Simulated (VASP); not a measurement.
A cell of EuGe$_{2}$ (space group P-3m1) near equilibrium:

```
EuGe2
1.0
    4.29547     0.00000     0.00000
   -2.14773     3.71998     0.00000
    0.00000     0.00000     4.06705
Eu Ge
1 2
Direct
  0.00000   0.00000   0.00000
  0.66667   0.33333   0.51904
  0.33333   0.66667   0.48096
```

Level of theory: PBEsol GGA, VASP's PBE PAW potentials (set 64) (plane waves; VASP 6.6.1).

The 4f electrons are frozen in the core of the lanthanide potential, so 4f levels, which can set the real gap, and their magnetism are missing.

| run | ΔE (meV/atom) | σxx | σyy | σzz | largest shear component, with its sign (GPa) | largest force (eV/Å) |
|---|---|---|---|---|---|---|
| as it is | 0.0 | 0.15 | 0.15 | 0.07 | 0.00 | 0.007 |
| after one change | 0.4 | -0.85 | -0.43 | -0.11 | 0.02 | 0.010 |
Stress is in GPa, positive when the cell is compressed.

Question: What was changed between the two runs?
A. uniaxial strain of +2.0 % along z
B. uniaxial strain of +1.0 % along x with the ions relaxed
C. biaxial strain of +2.0 % in the xy plane
D. atom 1 (Eu) moved by -0.100 Å along x

Answer: B, uniaxial strain of +1.0 % along x with the ions relaxed

The structure comes from a computed database's EuGe2 entry (P-3m1); how it stands against other phases isn't given here.
